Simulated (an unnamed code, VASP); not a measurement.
# TiO2 in two plane-wave programs, part 2 of 3

Aim: how closely do two programs agree when they are given the same cell, functional and k mesh? The cell is taken from a series of runs on this material, whose earlier steps may have relaxed, scaled, displaced or heated it; both programs get it as it stands.

VASP 6.6.1 and the unnamed code.

So far: The structure; VASP: zone-centre phonons, PBE, pair 1.

**3. The unnamed code: zone-centre phonons, PBE, pair 1**

Level of this step: the unnamed code beside VASP: Kohn-Sham DFT, plane waves, PBE (unnamed code).

The unnamed code runs on its PAW soft_1 files.

The same cell, functional and mesh now go to the unnamed code, which takes its cutoff from its data sets.

Input file input.yaml:

```yaml
crystal:
  lattice:
    - [2.8816503617, 0.0, 0.0]
    - [-1.4408251808, 2.620361539, 0.0]
    - [0.0, 0.0, 28.7]
  atoms:
    - { symbol: Ti, position: [0.3309449651, 0.6618899302, 0.3484320557] }
    - { symbol: O, position: [0.6678608508, 0.3357217017, 0.3874180377] }
    - { symbol: O, position: [0.6678608508, 0.3357217017, 0.3094460737] }
  periodic: [true, true, false]
kpoints:
  mp_grid: { grid: [12, 12, 1] }
hamiltonian:
  xc: pbe
  pseudopotentials: { kind: paw, paw: { folder: soft_1 } }
scf:
  occupations: { method: fixed }
output:
  eigenvalues: true
phonons:
  method: dfpt
```

On the command line:

```
$ dft run input.yaml --threads 4 --pin off --max-ram 16384MiB --backend cpu --events-out ev --progress --plain --runs-dir out
```

Numbers of over 12 decimals in the logs are rounded to 6 here.

What it wrote:

```text
Warning: crystal.symmetry: narrowed to the stabiliser of the run's FFT grids — unitary ops 4 → 2. A phonons.method: dfpt run fills in the rows of the dynamical matrix that it does not solve by its symmetry operations, which is exact only for operations that map its FFT grids onto themselves: filled in by any other, the frequencies could depend on the order in which like atoms are typed, or, by more than the grids' own error, on where the crystal sits among the grids' points. Excluded: 2 operations. The run can therefore solve more perturbations, solve them on more k-points, or both, and cost more. [rest of the remark cut]
Engine: dft, aarch64-unknown-linux-gnu
Pseudopotentials: kind: paw
Pseudopotential: Ti, paw, valence charge 12, recommended cutoff 420 eV (normal), soft_1/Ti.paw
Pseudopotential: O, paw, valence charge 6, recommended cutoff 420 eV (normal), soft_1/O.paw
Functional definition: PBE
  parameter kappa = 0.804
  parameter beta = 0.066725
  exchange = pbe_x(kappa = kappa, mu = beta*pi^2/3)
  correlation = pbe_c(beta = beta)
Crystal: 3 atoms, lattice volume = 216.713 Å³
Basis set: ecut = 420 eV, 4155 PW (Γ), exchange–correlation on 40×40×384 points (8 copies of the dense FFT grid, shifted against one another)
Bands: 16, of which v1, the nominal top of the filled ones, is band 12 counted from 1 (11 counted from 0)
Symmetry: 4 space group operations
k-points: 43 of 144 (irreducible under 2 space group operations, time reversal used)
Non-local potential: Ti, projectors of the file, l = 0: 3, l = 1: 2, l = 2: 3, l = 3: 1
Non-local potential: O, projectors of the file, l = 0: 2, l = 1: 2, l = 2: 1
PAW form: soft (Blöchl's): semilocal exchange-correlation on the pseudo side does not see the compensation charge
PAW one-centre angular grid: Ti, 590 points (default); XC on 64 Gauss nodes
PAW one-centre angular grid: O, 110 points (default); XC on 64 Gauss nodes
Initial density: superposition of atomic densities (neutral atoms: chi_scale 0, normalization atom)
Initial wavefunctions: pseudopotential atomic-orbital guess
Functional: x = pbe(κ = 0.804, μ = 0.219515), c = pbe(β = 0.066725)
SCF iter   1: F=—  HF=-3641.271459 eV  |F-HF|=—  |Δ(HF+E_count)|=         —  Δρ=9.11e-2  dr2=2.07e1  ethr=3.10e-3  ⟨swp⟩=7.1  Hψ=4192  notcnv=0  defer=44
preconditioner: auto → none  [insulator: Δε(μ)=4.541 eV  Ē_g=12.488 eV  n_scr=16 (ndim 8)  ℏωp=10.1 eV  f_vac=0.797  ε∞_Penn≈1.7]
SCF iter   2: F=—  HF=-3654.798157 eV  |F-HF|=—  |Δ(HF+E_count)|=    1.35e1  Δρ=2.95e-1  dr2=2.45e2  ethr=3.10e-3  ⟨swp⟩=6.7  Hψ=3268  notcnv=0  defer=71  recentre
SCF iter   3: F=—  HF=-3638.641166 eV  |F-HF|=—  |Δ(HF+E_count)|=    1.62e1  Δρ=5.72e-2  dr2=9.15e0  ethr=3.10e-3  ⟨swp⟩=5.5  Hψ=2805  notcnv=0  defer=54
SCF iter   4: F=—  HF=-3637.140242 eV  |F-HF|=—  |Δ(HF+E_count)|=    1.50e0  Δρ=2.29e-2  dr2=1.43e0  ethr=3.10e-3  ⟨swp⟩=3.5  Hψ=1886  notcnv=0  defer=43
SCF iter   5: F=—  HF=-3637.044415 eV  |F-HF|=—  |Δ(HF+E_count)|=   9.58e-2  Δρ=1.98e-2  dr2=1.08e0  ethr=3.10e-3  ⟨swp⟩=3.7  Hψ=1807  notcnv=0  defer=44
SCF iter   6: F=—  HF=-3636.971288 eV  |F-HF|=—  |Δ(HF+E_count)|=   7.31e-2  Δρ=1.48e-2  dr2=6.51e-1  ethr=3.10e-3  ⟨swp⟩=2.9  Hψ=1277  notcnv=0  defer=73
SCF iter   7: F=—  HF=-3636.904976 eV  |F-HF|=—  |Δ(HF+E_count)|=   6.63e-2  Δρ=9.37e-3  dr2=2.61e-1  ethr=2.71e-3  ⟨swp⟩=2.1  Hψ=900  notcnv=0  defer=40
SCF iter   8: F=—  HF=-3636.879146 eV  |F-HF|=—  |Δ(HF+E_count)|=   2.58e-2  Δρ=1.21e-3  dr2=3.71e-3  ethr=1.09e-3  ⟨swp⟩=2.7  Hψ=1255  notcnv=0  defer=26
SCF iter   9: F=—  HF=-3636.880711 eV  |F-HF|=—  |Δ(HF+E_count)|=   1.57e-3  Δρ=9.34e-4  dr2=2.86e-3  ethr=1.55e-5  ⟨swp⟩=3.4  Hψ=1345  notcnv=0  defer=86
SCF iter  10: F=—  HF=-3636.880475 eV  |F-HF|=—  |Δ(HF+E_count)|=   2.36e-4  Δρ=6.03e-4  dr2=4.01e-4  ethr=1.19e-5  ⟨swp⟩=2.8  Hψ=1168  notcnv=0  defer=86
SCF iter  11: F=—  HF=-3636.880313 eV  |F-HF|=—  |Δ(HF+E_count)|=   1.62e-4  Δρ=2.74e-4  dr2=1.35e-4  ethr=1.67e-6  ⟨swp⟩=3.1  Hψ=1409  notcnv=0  defer=86
SCF iter  12: F=—  HF=-3636.880282 eV  |F-HF|=—  |Δ(HF+E_count)|=   3.13e-5  Δρ=4.32e-5  dr2=4.90e-6  ethr=5.64e-7  ⟨swp⟩=3.0  Hψ=1398  notcnv=0  defer=86
SCF iter  13: F=—  HF=-3636.880279 eV  |F-HF|=—  |Δ(HF+E_count)|=   2.69e-6  Δρ=9.51e-6  dr2=2.17e-7  ethr=2.04e-8  ⟨swp⟩=3.3  Hψ=1219  notcnv=0  defer=83
SCF iter  14: F=—  HF=-3636.880351 eV  |F-HF|=—  |Δ(HF+E_count)|=   7.17e-5  Δρ=7.70e-6  dr2=9.09e-8  ethr=9.02e-10  ⟨swp⟩=3.1  Hψ=1348  notcnv=0  defer=77
SCF iter  15: F=—  HF=-3636.880351 eV  |F-HF|=—  |Δ(HF+E_count)|=   2.19e-8  Δρ=1.99e-6  dr2=6.49e-9  ethr=3.79e-10  ⟨swp⟩=3.4  Hψ=1393  notcnv=0  defer=76
SCF iter  16: F=-3636.880351 eV  HF=-3636.880351 eV  |F-HF|=1.03e-10  |Δ(HF+E_count)|=   1.72e-9  Δρ=8.69e-8  dr2=9.63e-12  ethr=1.00e-12  ⟨swp⟩=15.6  Hψ=7590  notcnv=0
SCF 1 converged in 16 iterations: F = -3636.880351 eV  dr2 = 9.63e-12
  greatest PAW one-centre occupation: 0.999 electrons in one spin orbital (limit 2), on the Ti atom at site 0 (counted from 0), in its partial waves of l = 0
DFPT response loops at Γ: preconditioner auto → none (the input reference at scf.mixing.eps_inf says where Resta's filter doesn't serve); β = 0.50; Broyden in place of MSR1
SCF converged after 16 iterations
Free energy (F): -3636.880351 eV
Harris-Foulkes:  -3636.880351 eV  (|F-HF|=1.03e-10)
Internal energy: -3636.880351 eV  (E = F + TS)
E sigma→0 (E₀):  -3636.880351 eV
Fermi energy:    -8.311245 eV
--- Per-component energies (eV) ---
  E_band       = -610.934594
  E_kinetic    = 612.170313
  E_local      = -43835.269698  (includes V_loc(G=0)·N_el)
  E_nonlocal   = 161.938392
  E_hartree    = 21516.544062
  E_xc         = -259.015922
  E_vxc        = -327.643758  (∫ρ·V_xc dr)
  E_paw        = -1364.090962  (= ΣΔE_a)
  E_vpaw       = -255.219640  (= ΣTr[D̂ρ^β])
  E_aug_tail   = 0.001419  (compensation charges beyond the density's cutoff)
  E_ewald      = 19530.842045
  E_smearing   = -0.000000  (= −TS)
  E_closure    = -0.000000  (closes the sum)
  Σ components = -3636.880351   (vs F -3636.880351, Δ=0.00e0)
--- Band table (eV; the first three rows and the last of 43) ---
  k-point 0: bands = [... 8 lower, -11.1864, -10.0937, -10.0062, -8.5293, -5.4327, -4.7398, -4.4733, -4.3043]
  k-point 1: bands = [... 8 lower, -11.1150, -10.1716, -10.1498, -8.4683, -5.6379, -4.7709, -4.4134, -4.3221]
  k-point 2: bands = [... 8 lower, -10.9163, -10.4821, -10.3721, -8.3928, -6.1074, -4.7648, -4.4207, -4.3262]
  k-point 42: bands = [... 8 lower, -11.4357, -10.6806, -10.5185, -8.4831, -7.3445, -5.1445, -4.2144, -4.1957]
--- Phonons (Γ-DFPT): 9 representative perturbations + reference, on 43 of 144 k-points (Σ response iterations 47) ---
  ASR residual: 2.095e-4 → 0.000e0 eV/Å²; symmetrization residual: 5.926e-6 eV/Å²
  The last average, over the group as it would stand without the narrowing to the FFT grids, took up to 4.126e-6 eV/Å² of the zone centre's force constants
  ASR residual per site (eV/Å²): 7.94e-5 2.10e-4 1.07e-4
  Γ frequencies (cm⁻¹): -347.34 -337.60 0.00 0.00 0.00 357.63 371.68 563.73 711.88
  non-analytic LO–TO correction: not included (Born effective charges unavailable; polar crystals: no LO–TO splitting at Γ)
```

Elapsed: 72 s, on 4 threads of Arm Neoverse N1, shared host; peak memory 0.87 GiB.

Reading the cycles: dr2 is the Hartree energy of the density residual (eV), the measure of convergence; HF is the Harris–Foulkes estimate of the energy, which meets the free energy F at convergence.

**4. Side by side**

Known differences besides the potentials themselves: fixed occupations in the unnamed code, narrow Gaussian smearing in VASP; the unnamed code cuts the interaction across the vacuum, VASP repeats the sheet without a dipole correction; the cutoff is 420 eV in the unnamed code and 600 eV in VASP. Total energies have different zeros and are not compared.

Both answers:

```csv
quantity,unnamed code,VASP,difference
"optical mode 1 (imaginary, printed as negative) (cm⁻¹)",-347.3,-346.0,-1.4
"optical mode 2 (imaginary, printed as negative) (cm⁻¹)",-337.6,-335.6,-2.0
optical mode 3 (cm⁻¹),357.6,363.4,-1.58 %
optical mode 4 (cm⁻¹),371.7,378.0,-1.67 %
optical mode 5 (cm⁻¹),563.7,562.2,+0.27 %
optical mode 6 (cm⁻¹),711.9,712.1,-0.03 %
```

Modes are paired by rising frequency, not by their patterns, so a pair may set unlike modes beside each other; they are those without the splitting of longitudinal modes. Where the cell holds vacuum, a pressure given here is an average over it and none of the material.

**5. VASP: zone-centre phonons, PBE, pair 2**

Second derivatives magnify differences that forces hide, and they need a tight electronic threshold.

Input file INCAR:

```
SYSTEM = TiO2
PREC = Accurate
ENCUT = 600
EDIFF = 1E-08
NELM = 120
ISMEAR = 0
SIGMA = 0.01
LREAL = .FALSE.
ALGO = Normal
GGA = PE
NBANDS = 18
LASPH = .TRUE.
LORBIT = 11
LWAVE = .FALSE.
LCHARG = .FALSE.
ISIF = 2
IBRION = 8
GGA_COMPAT = .FALSE.
EFERMI = MIDGAP
NELMDL = -8
KPAR = 2
```

Input file POSCAR:

```
TiO2
1.0
    2.9680998725      0.0000000000      0.0000000000
   -1.4840499362      2.5704498906      0.0000000000
    0.0000000000      0.0000000000     28.7000000000
Ti O
1 2
Direct
    0.3333333333      0.6666666667      0.3484320557
    0.6666666666      0.3333333334      0.3873469804
    0.6666666666      0.3333333334      0.3095171311
```

Input file KPOINTS:

```
Automatic mesh
0
Gamma
12 12 1
0 0 0
```

Potentials, in the order of the species: Ti_sv and O (PBE family, release 64).

On the command line:

```
$ mpirun -np 2 vasp_std
```

What it wrote:

```text
[... set-up lines as in an earlier step ...]
 entering main loop
       N       E                     dE             d eps       ncg     rms          rms(c)
DAV:   1     0.234264227311E+03    0.23426E+03   -0.12364E+04   836   0.118E+03
DAV:   2     0.618894445499E+01   -0.22808E+03   -0.21914E+03   902   0.300E+02
DAV:   3    -0.321960402500E+02   -0.38385E+02   -0.37677E+02  1056   0.123E+02
DAV:   4    -0.336729096598E+02   -0.14769E+01   -0.14742E+01   974   0.244E+01
[...]
DAV:  31    -0.250604489884E+02   -0.47638E-07   -0.11014E-09   506   0.373E-04    0.732E-05
DAV:  32    -0.250604490026E+02   -0.14195E-07    0.10711E-11   450   0.110E-04    0.411E-05
DAV:  33    -0.250604490100E+02   -0.73901E-08    0.67093E-12   442   0.981E-05
   1 F= -.25060449E+02 E0= -.25060449E+02  d E =0.000000E+00
 Linear response reoptimize wavefunctions to high precision
DAV:   1    -0.250604490137E+02   -0.37071E-08    0.17685E-10   502   0.542E-05
DAV:   2    -0.250604490137E+02    0.25466E-10    0.19508E-10   432   0.187E-05
 Linear response DOF=           4
 Linear response progress:
[...]
RMM:  17    -0.358344280662E+00    0.50625E-08   -0.60938E-08  6732   0.683E-05    0.330E-06
 first order change of Fermi-energy  -0.95194E-04
 force on displaced ion       2 direction 1 :   1.292   0.010   0.005
 Linear response progress:
  Degree of freedom:   4/  4
       N       E                     dE             d eps       ncg     rms          rms(c)
RMM:   1    -0.420170572040E+00   -0.42017E+00    0.12978E-01  1456   0.372E+00
RMM:   2    -0.404353342518E+00    0.15817E-01   -0.15521E-02  1324   0.872E-01    0.253E-01
RMM:   3    -0.405291705398E+00   -0.93836E-03   -0.20750E-03  1330   0.286E-01    0.151E-01
RMM:   4    -0.405922565648E+00   -0.63086E-03   -0.12974E-03  1282   0.257E-01    0.136E-01
RMM:   5    -0.406430315130E+00   -0.50775E-03   -0.54631E-04  1322   0.162E-01    0.211E-02
RMM:   6    -0.406259254471E+00    0.17106E-03   -0.15702E-04  1485   0.725E-02    0.932E-03
RMM:   7    -0.406265936515E+00   -0.66820E-05   -0.50314E-05  1583   0.356E-02    0.926E-03
RMM:   8    -0.406268294801E+00   -0.23583E-05   -0.10245E-05  1636   0.162E-02    0.103E-02
RMM:   9    -0.406214154009E+00    0.54141E-04   -0.18649E-06  1412   0.123E-02    0.904E-03
 first order change of Fermi-energy  -0.19678E+01
 force on displaced ion       2 direction 3 :   0.000   0.000 -20.329
 Linear response finished
```

From OUTCAR (step 5):

```text
  Total       -2.9963976     -2.9963976      0.0491420     -0.0000000      0.0000000     -0.0000000
  in kB      -21.9250440    -21.9250440      0.3595784     -0.0000000      0.0000000     -0.0000000
  external PRESSURE =     -14.4968365 kB  Pullay stress =       0.0000000 kB

 POSITION                                       TOTAL-FORCE (eV/Angst)
 -----------------------------------------------------------------------------------
     -0.00000      1.71363     10.00000         0.000000     -0.000000     -0.000000
      1.48405      0.85682     11.11686        -0.000000      0.000000      0.057995
      1.48405      0.85682      8.88314        -0.000000     -0.000000     -0.057995
 -----------------------------------------------------------------------------------
    total drift:                                0.000001     -0.000001     -0.000023

[... 2 further parts left out ...]
```

**6. The unnamed code: zone-centre phonons, PBE, pair 2**

The same cell, functional and mesh now go to the unnamed code, which takes its cutoff from its data sets.

The cell is taken from a series of runs on this material, whose earlier steps may have relaxed, scaled, displaced or heated it; both programs get it as it stands.

input.yaml, the sections that differ from step 3:

```yaml
crystal:
  lattice:
    - [2.9680998725, 0.0, 0.0]
    - [-1.4840499362, 2.5704498906, 0.0]
    - [0.0, 0.0, 28.7]
  atoms:
    - { symbol: Ti, position: [0.3333333333, 0.6666666667, 0.3484320557] }
    - { symbol: O, position: [0.6666666667, 0.3333333333, 0.3873469804] }
    - { symbol: O, position: [0.6666666667, 0.3333333333, 0.3095171311] }
  periodic: [true, true, false]
# kpoints, hamiltonian, scf, output, phonons: as in step 3
```

On the command line:

```
$ dft run input.yaml --threads 4 --pin off --max-ram 16384MiB --backend cpu --events-out ev --progress --plain --runs-dir out
```

What it wrote:

```text
[...]
Crystal: 3 atoms, lattice volume = 218.962 Å³
Basis set: ecut = 420 eV, 4187 PW (Γ), exchange–correlation on 40×40×384 points (8 copies of the dense FFT grid, shifted against one another)
Bands: 16, of which v1, the nominal top of the filled ones, is band 12 counted from 1 (11 counted from 0)
Symmetry: 12 space group operations
[...]
k-point 2: bands = [... 8 lower, -11.0916, -10.4891, -10.3771, -8.3273, -6.1323, -4.6889, -4.5559, -4.2627]
  k-point 42: bands = [... 8 lower, -11.4070, -10.7194, -10.3563, -8.4916, -7.2899, -5.3274, -4.2470, -4.2267]
[...]
ASR residual: 1.374e-4 → 0.000e0 eV/Å²; symmetrization residual: 8.416e-6 eV/Å²
[...]
ASR residual per site (eV/Å²): 8.72e-5 1.23e-4 1.37e-4
  Γ frequencies (cm⁻¹): -352.20 -352.20 0.00 0.00 0.00 355.37 355.37 549.87 709.82
[...]
[key lines of the parts left out:]
SCF converged after 15 iterations
Free energy (F): -3636.873893 eV
Fermi energy:    -8.299837 eV
```

It took 55 s on 4 threads of Arm Neoverse N1, shared host; peak memory 0.88 GiB.

**7. Comparison**

The two programs side by side:

```csv
quantity,unnamed code,VASP,difference
"optical mode 1 to 2 (imaginary, printed as negative) (cm⁻¹)",-352.2,-349.7,-2.5
optical mode 3 to 4 (cm⁻¹),355.4,361.8,-1.77 %
optical mode 5 (cm⁻¹),549.9,552.8,-0.54 %
optical mode 6 (cm⁻¹),709.8,711.1,-0.18 %
```

Modes are paired by rising frequency, not by their patterns, so a pair may set unlike modes beside each other; they are those without the splitting of longitudinal modes. Where the cell holds vacuum, a pressure given here is an average over it and none of the material.

(Continued in part 3 of 3.)

[Lines on the potential files, build, host, timing and source positions are cut from VASP's logs without a mark.]

[Logs are printed without paths, hosts, clocks, repeated set-up lines and the standing remarks that a program may print on its own settings, such as how far it seeks lower states.]

[Hosts, paths, dates, database ids (printed as entryN), source tags and the programs' standing remarks are cut or masked in the printed files.]

[VASP runs that did not converge can be left out without a line of their own.]
